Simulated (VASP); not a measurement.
Input of a VASP 6.6.1 run:

INCAR

```
PREC     = Accurate       # precision mode
ENCUT    = 600            # plane-wave cutoff, eV
EDIFF    = 1E-6           # SCF threshold, eV
ISMEAR   = -1             # smearing method
SIGMA    = 0.05           # smearing width, eV
LREAL    = False          # projectors in reciprocal space
LASPH    = True           # aspherical terms in the spheres
NELM     = 100            # most SCF steps
ALGO     = Normal         # electronic algorithm
ISIF     = 3              # what is computed and relaxed
LWAVE    = False          # write WAVECAR
LCHARG   = False          # write CHGCAR
LNONCOLLINEAR= True           # non-collinear magnetism
MAGMOM   = 0 0 0 0 0 0 0 0 0 # initial moments
LORBIT   = 11             # projections on sites
LSORBIT  = True           # spin-orbit coupling
GGA_COMPAT= False        
LMAXMIX  = 4              # l up to which the mixer works
GGA      = PS             # functional
IBRION   = 2              # ionic algorithm
NSW      = 40             # ionic steps
EDIFFG   = -0.01          # ionic threshold
```

Contents of KPOINTS:

```
regular mesh
0
Gamma
  5 5 5
```

The input POSCAR:

```
ZrS2
1.0
    4.2754000000      0.0000000000      0.0000000000
   -2.1377000000      3.7026100000      0.0000000000
    0.0000000000      0.0000000000      3.6090000000
Zr S
1 2
Direct
    0.6666700000      0.3333300000      0.5000000000
    0.0000000000      0.0000000000      0.5000000000
    0.3333300000      0.6666700000      0.0000000000
```

Potentials or basis: VASP PAW PBE potentials, release 64 (Zr_sv, S).

Command:

```sh
$ cat potpaw_PBE.64/Zr_sv/POTCAR potpaw_PBE.64/S/POTCAR > POTCAR
$ mpirun -np 1 vasp_ncl > vasp.out
```

Problem. Estimate the relaxed volume.

Solution. 18.07 Å³/atom.

Problem. What does it give for the space group after relaxing (to 0.05 Å)?

Solution. P-6m2 (No. 187).

Problem. Predict the relaxed cell.

Solution. a = 4.242 Å, b = 4.242 Å, c = 3.477 Å, α = 90.00°, β = 90.00°, γ = 120.00°.

Step by step:
| step | energy change (eV) | largest force (eV/Å) | pressure (GPa) | volume (Å³) |
| --- | --- | --- | --- | --- |
| 1 | 0.0000 | 0.0003 | -4.11 | 57.13 |
| 2 | -0.0107 | 0.0003 | 4.03 | 53.19 |
| 3 | -0.0300 | 0.0001 | 0.15 | 54.89 |
| 4 | -0.0413 | 0.0001 | 0.05 | 54.36 |
| 5 | -0.0420 | 0.0001 | 0.06 | 54.18 |
| 6 | -0.0420 | 0.0001 | 0.08 | 54.20 |

Caveat: the PAW data sets were made with another functional, which shifts forces and pressure a little.

The PBEsol cell relaxation with spin-orbit coupling behind this (3 atoms in its input) needed 8 min of wall time on one MPI rank of Intel Xeon 6975P-C (Granite Rapids). The host was shared with other jobs.
